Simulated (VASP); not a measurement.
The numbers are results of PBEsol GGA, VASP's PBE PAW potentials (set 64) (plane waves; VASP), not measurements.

The input files of a VASP run:

**INCAR**
```
! general
SYSTEM  = GaP
PREC    = Accurate
ENCUT   = 400
LREAL   = .FALSE.
LASPH   = .TRUE.
NBANDS  = 39

! electronic loop
EDIFF   = 1E-7
NELM    = 100
ALGO    = Normal
LMAXMIX = 4

! smearing
ISMEAR  = 0
SIGMA   = 0.01

! functional
GGA     = PS

! output
LWAVE   = .FALSE.
LCHARG  = .FALSE.
NEDOS   = 1001

! other
LOPTICS = .TRUE.
CSHIFT  = 0.1
```

### POSCAR
```
GaP
3.8416340
  0.0000000000   0.7071068564   0.7071068564
  0.7071068564   0.0000000000   0.7071068564
  0.7071068564   0.7071068564   0.0000000000
Ga P
1 1
Cart
  0.0000000000   0.0000000000   0.0000000000
  0.3535534282   0.3535534282   0.3535534282
```

File KPOINTS:
```
Automatic mesh
0
Gamma
15 15 15
0 0 0
```

POTCAR, in this order: Ga_d P (PBE.64 set). Program: vasp_std.

Output

**OSZICAR**
```
       N       E                     dE             d eps       ncg     rms          rms(c)
DAV:   1     0.124541209301E+03    0.12454E+03   -0.53936E+03 12450   0.577E+02
DAV:   2     0.345239976556E+01   -0.12109E+03   -0.10510E+03  9911   0.222E+02
DAV:   3    -0.996517570928E+01   -0.13418E+02   -0.13217E+02 11403   0.432E+01
DAV:   4    -0.102088294072E+02   -0.24365E+00   -0.24352E+00 11114   0.599E+00
DAV:   5    -0.102100368546E+02   -0.12074E-02   -0.12074E-02 11127   0.424E-01    0.416E+00
DAV:   6    -0.996624275297E+01    0.24379E+00   -0.11737E-01 13816   0.468E+00    0.271E+00
DAV:   7    -0.992545584476E+01    0.40787E-01   -0.29137E-02 11101   0.812E-01    0.991E-01
DAV:   8    -0.992240422098E+01    0.30516E-02   -0.66327E-03 11003   0.425E-01    0.169E-01
DAV:   9    -0.992255712416E+01   -0.15290E-03   -0.49785E-04 11030   0.137E-01    0.850E-02
DAV:  10    -0.992256870090E+01   -0.11577E-04   -0.20039E-05 11174   0.213E-02    0.408E-02
DAV:  11    -0.992259053714E+01   -0.21836E-04   -0.99530E-06 10849   0.154E-02    0.763E-03
DAV:  12    -0.992259083491E+01   -0.29777E-06   -0.28928E-07 12062   0.189E-03    0.364E-03
DAV:  13    -0.992259091766E+01   -0.82753E-07   -0.72248E-08 10730   0.106E-03
   1 F= -.99225909E+01 E0= -.99225909E+01  d E =-.113672E-37
 imaginary and real dielectric function
```

OUTCAR:
```
------------------------ aborting loop because EDIFF is reached ----------------------------------------
  FORCE on cell =-STRESS in cart. coord.  units (eV):
  Direction    XX          YY          ZZ          XY          YZ          ZX
  --------------------------------------------------------------------------------------
  Total        0.0004005      0.0004005      0.0004005      0.0000000     -0.0000000     -0.0000000
  in kB        0.0160040      0.0160040      0.0160040      0.0000000     -0.0000000     -0.0000000
  external PRESSURE =       0.0160040 kB  Pullay stress =       0.0000000 kB
  volume of cell :       40.09
      direct lattice vectors                 reciprocal lattice vectors
     0.000000000  2.716445741  2.716445741    -0.184064048  0.184064048  0.184064048
     2.716445741  0.000000000  2.716445741     0.184064048 -0.184064048  0.184064048
     2.716445741  2.716445741  0.000000000     0.184064048  0.184064048 -0.184064048
  FREE ENERGIE OF THE ION-ELECTRON SYSTEM (eV)
  ---------------------------------------------------
  free  energy   TOTEN  =        -9.9225909177 eV

  energy  without entropy=       -9.9225909177  energy(sigma->0) =       -9.92259092

 plasma frequency squared (from intraband transitions) (eV^2)
  --------------------------------------------------------------------------------------
       0.000       0.000      -0.000
      -0.000       0.000      -0.000
      -0.000       0.000       0.000

 plasma frequency squared (from interband transitions, int dw w eps(2)(w)) (eV^2)
  --------------------------------------------------------------------------------------
     316.321       0.000       0.000       0.000       0.000       0.000
       0.000      -0.000     316.321       0.000       0.000       0.000
       0.000      -0.000       0.000      -0.000     316.321       0.000
```
(Selected blocks of OUTCAR.)

The structure comes from a measured GaP entry (F-43m) of the Crystallography Open Database, whose conditions weren't checked. It was relaxed first.
